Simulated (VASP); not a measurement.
Data:

```
CELL_PARAMETERS angstrom
      5.54474     0.00000     0.00000
      2.77237     4.80188     0.00000
      0.00000     0.00000    20.81039
ATOMIC_POSITIONS crystal
  Re 0.83347 0.33326 0.34255
  Re 0.33326 0.33326 0.34255
  Re 0.83333 0.83333 0.34331
  Re 0.33326 0.83347 0.34255
  Re 0.00036 0.00036 0.44378
  Re 0.49928 0.00036 0.44378
  Re 0.00036 0.49928 0.44378
  Re 0.50000 0.50000 0.44353
  Re 0.83444 0.33278 0.55679
  Re 0.33278 0.33278 0.55679
  Re 0.83333 0.83333 0.55318
  Re 0.33278 0.83444 0.55679
  Re 0.99560 0.99560 0.66035
  Re 0.50879 0.99560 0.66035
  Re 0.99560 0.50879 0.66035
  Re 0.50000 0.50000 0.65377
  O  0.16667 0.16667 0.72042
```

Level of theory: PBE GGA, VASP's PBE PAW potentials (set 64) (plane waves; VASP 6.6.1). Run with PREC = Normal, 400 eV cut-off, 6×6×1 Γ-centred mesh, first-order Methfessel-Paxton smearing of 0.10 eV, potentials Re O.

Unless said otherwise, spin-orbit coupling is left out, though it shifts the bands of the heavy elements here.

Problem. Predict the energy per atom (σ→0), band gap (on the k-mesh) with the smallest direct gap where there is one.

Solution. 
The band gap (on the k-mesh) is none (metal, semimetal or under 0.01 eV) and the energy per atom (σ→0) is -11.665 eV/atom.

Total energies compare only between runs with the same potentials, cut-off and functional.

The cell is a thin slab with vacuum, built from Re (hcp): (001) face, O adsorbed.
